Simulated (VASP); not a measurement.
These are SCAN meta-GGA, VASP's PBE PAW potentials (set 64) (plane waves; VASP 6.6.1) values and carry that method's errors.

VASP ran on this input.

INCAR:
```
ISMEAR = 1   # Methfessel-Paxton
SIGMA = 0.1   # width (eV)
NELM = 100
SYSTEM = K
LMIXTAU = T
LCHARG = F
PREC = Accurate
EDIFFG = -0.01   # ionic stop
LWAVE = F
LASPH = T   # aspherical one-centre terms
ISIF = 3   # ions, shape and volume
IBRION = 2   # conjugate gradients
NSW = 60   # most ionic steps
ENCUT = 520   # plane-wave cut-off (eV)
METAGGA = SCAN
LREAL = F
EDIFF = 1E-6   # SCF stop (eV)
ALGO = Normal   # blocked Davidson
```

### POSCAR
```
K
1
   -2.6400000000     2.6400000000     2.6400000000
    2.6400000000    -2.6400000000     2.6400000000
    2.6400000000     2.6400000000    -2.6400000000
K
1
Direct
  0.0000000000   0.0000000000   0.0000000000
```

KPOINTS:
```
Automatic
0
G
9 9 9
0 0 0
```

POTCAR, in this order: K_sv (PBE.64 set). Program: vasp_std.

Q: Estimate the energy per atom (σ→0), volume per atom, band gap (on the k-mesh).

A: 
| Property | Value |
|---|---|
| energy per atom (σ→0) | -8.339 eV/atom |
| band gap (on the k-mesh) | none (metal, semimetal or under 0.01 eV) |
| volume per atom | 74.69 Å^3/atom |

OSZICAR:
```
...
DAV:  16    -0.833899766502E+01   -0.65391E-05   -0.63527E-06   576   0.373E-02    0.318E-03
DAV:  17    -0.833897300989E+01    0.24655E-04   -0.20101E-05   568   0.635E-02    0.368E-03
DAV:  18    -0.833894309383E+01    0.29916E-04   -0.16121E-04   560   0.174E-01    0.204E-03
DAV:  19    -0.833894415644E+01   -0.10626E-05   -0.50164E-05   560   0.103E-01    0.131E-03
DAV:  20    -0.833894782426E+01   -0.36678E-05   -0.41313E-06   728   0.240E-02    0.151E-03
DAV:  21    -0.833894586610E+01    0.19582E-05   -0.58635E-07   616   0.102E-02    0.181E-03
DAV:  22    -0.833894589845E+01   -0.32346E-07   -0.11602E-08   392   0.115E-03
   3 F= -.83389459E+01 E0= -.83388406E+01  d E =-.177060E-03
```

The compound is K in the bcc structure. This run relaxes it. Symmetry was kept, so distortions that lower it aren't found.
